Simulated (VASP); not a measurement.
These are PBEsol GGA, VASP's PBE PAW potentials (set 64) (plane waves; VASP) values and carry that method's errors.

VASP ran on this input.

### KPOINTS
```
kpoints
0
Gamma
  8 8 8
0 0 0
```

### POSCAR
```
EuO
1.0
  0.0000000000   2.5700000000   2.5700000000
  2.5700000000   0.0000000000   2.5700000000
  2.5700000000   2.5700000000   0.0000000000
Eu O
1 1
Cart
  0.0000000000   0.0000000000   0.0000000000
  2.5700000000   2.5700000000   2.5700000000
```

### INCAR
```
SYSTEM=EuO
PREC=Accurate; ENCUT=520; LREAL=.FALSE.
LASPH=.TRUE.
EDIFF=1E-6; NELM=100; ALGO=Normal
LMAXMIX=6
ISMEAR=0; SIGMA=0.05
GGA=PS
IBRION=2; NSW=60; ISIF=3
EDIFFG=-0.01
LWAVE=.FALSE.; LCHARG=.FALSE.
```

POTCAR, in this order: Eu_2 O (PBE.64 set). Program: vasp_std.

The run wrote:

OSZICAR:
```
       N       E                     dE             d eps       ncg     rms          rms(c)
DAV:   1     0.996488862279E+02    0.99649E+02   -0.63566E+03   654   0.121E+03
DAV:   2    -0.551478181623E+01   -0.10516E+03   -0.99130E+02   970   0.344E+02
DAV:   3    -0.153684768162E+02   -0.98537E+01   -0.97373E+01   998   0.993E+01
DAV:   4    -0.155211455070E+02   -0.15267E+00   -0.15229E+00  1005   0.111E+01
DAV:   5    -0.155223073286E+02   -0.11618E-02   -0.11615E-02   952   0.838E-01    0.137E+01
DAV:   6    -0.139795758147E+02    0.15427E+01   -0.12132E+01  1000   0.269E+01    0.141E+01
DAV:   7    -0.138469402606E+02    0.13264E+00   -0.67789E-01  1009   0.730E+00    0.835E+00
DAV:   8    -0.138414874859E+02    0.54528E-02   -0.87006E-02   983   0.392E+00    0.586E-01
DAV:   9    -0.138408946069E+02    0.59288E-03   -0.23674E-03   835   0.532E-01    0.119E-01
DAV:  10    -0.138410299229E+02   -0.13532E-03   -0.55834E-04   988   0.317E-01    0.810E-02
DAV:  11    -0.138410350258E+02   -0.51029E-05   -0.44170E-05  1010   0.893E-02    0.233E-02
DAV:  12    -0.138410376333E+02   -0.26075E-05   -0.45744E-06   725   0.210E-02    0.170E-03
DAV:  13    -0.138410376625E+02   -0.29166E-07   -0.77077E-08   424   0.393E-03
   1 F= -.13841038E+02 E0= -.13841038E+02  d E =-.138410E+02
       N       E                     dE             d eps       ncg     rms          rms(c)
DAV:   1    -0.174017183787E+02   -0.35607E+01   -0.67554E+01   858   0.914E+01    0.213E+01
DAV:   2    -0.146912303234E+02    0.27105E+01   -0.19262E+01   951   0.340E+01    0.406E+00
DAV:   3    -0.141731032213E+02    0.51813E+00   -0.17094E+00   988   0.155E+01    0.375E+00
DAV:   4    -0.140121997159E+02    0.16090E+00   -0.37371E-01   971   0.953E+00    0.215E+00
DAV:   5    -0.140089349362E+02    0.32648E-02   -0.80245E-02   977   0.262E+00    0.449E-01
DAV:   6    -0.140067919094E+02    0.21430E-02   -0.15244E-02  1007   0.139E+00    0.758E-02
DAV:   7    -0.140068268924E+02   -0.34983E-04   -0.31231E-04   762   0.191E-01    0.402E-02
DAV:   8    -0.140068295402E+02   -0.26478E-05   -0.13794E-05   981   0.368E-02    0.115E-02
DAV:   9    -0.140068288169E+02    0.72325E-06   -0.25323E-07   414   0.643E-03
   2 F= -.14006829E+02 E0= -.14006829E+02  d E =-.165791E+00
       N       E                     dE             d eps       ncg     rms          rms(c)
DAV:   1    -0.143590207632E+02   -0.35219E+00   -0.58801E+00   889   0.262E+01    0.649E+00
DAV:   2    -0.141109160276E+02    0.24810E+00   -0.15731E+00   936   0.102E+01    0.132E+00
DAV:   3    -0.140710549951E+02    0.39861E-01   -0.15877E-01   984   0.472E+00    0.143E+00
DAV:   4    -0.140571718599E+02    0.13883E-01   -0.31827E-02   956   0.253E+00    0.492E-01
DAV:   5    -0.140571049541E+02    0.66906E-04   -0.10351E-03   867   0.331E-01    0.138E-01
DAV:   6    -0.140571003807E+02    0.45734E-05   -0.68315E-05   993   0.103E-01    0.158E-02
DAV:   7    -0.140571004437E+02   -0.62937E-07   -0.48591E-06   933   0.243E-02
   3 F= -.14057100E+02 E0= -.14057100E+02  d E =-.216063E+00
```

File OUTCAR:
```
------------------------ aborting loop because EDIFF is reached ----------------------------------------
  FORCE on cell =-STRESS in cart. coord.  units (eV):
  Direction    XX          YY          ZZ          XY          YZ          ZX
  --------------------------------------------------------------------------------------
  Total       -0.0019900     -0.0019900     -0.0019900      0.0000000     -0.0000000      0.0000000
  in kB       -0.1085483     -0.1085483     -0.1085483      0.0000000     -0.0000000      0.0000000
  external PRESSURE =      -0.1085483 kB  Pullay stress =       0.0000000 kB
  volume of cell :       29.37
      direct lattice vectors                 reciprocal lattice vectors
     0.000000000  2.448878918  2.448878918    -0.204175060  0.204175060  0.204175060
     2.448878918 -0.000000000  2.448878918     0.204175060 -0.204175060  0.204175060
     2.448878918  2.448878918  0.000000000     0.204175060  0.204175060 -0.204175060
  FREE ENERGIE OF THE ION-ELECTRON SYSTEM (eV)
  ---------------------------------------------------
  free  energy   TOTEN  =       -14.0571004437 eV

  energy  without entropy=      -14.0571004437  energy(sigma->0) =      -14.05710044

 reached required accuracy - stopping structural energy minimisation
```
(Selected blocks of OUTCAR.)

File CONTCAR:
```
EuO
   1.00000000000000
     0.0000000000000000    2.4488789182762871    2.4488789182762871
     2.4488789182762871   -0.0000000000000000    2.4488789182762871
     2.4488789182762871    2.4488789182762871    0.0000000000000000
  Eu              O
     1     1
Direct
     0.0000000000000000    0.0000000000000000    0.0000000000000000
     0.5000000000000000    0.5000000000000000    0.5000000000000000
```

The 4f electrons are frozen in the core of the lanthanide potential, so 4f levels, which can set the real gap, and their magnetism are missing. Energy and stress use the plane-wave basis of the starting cell.

The compound is EuO in the rock salt structure. This run relaxes it. Symmetry was kept, so distortions that lower it aren't found.
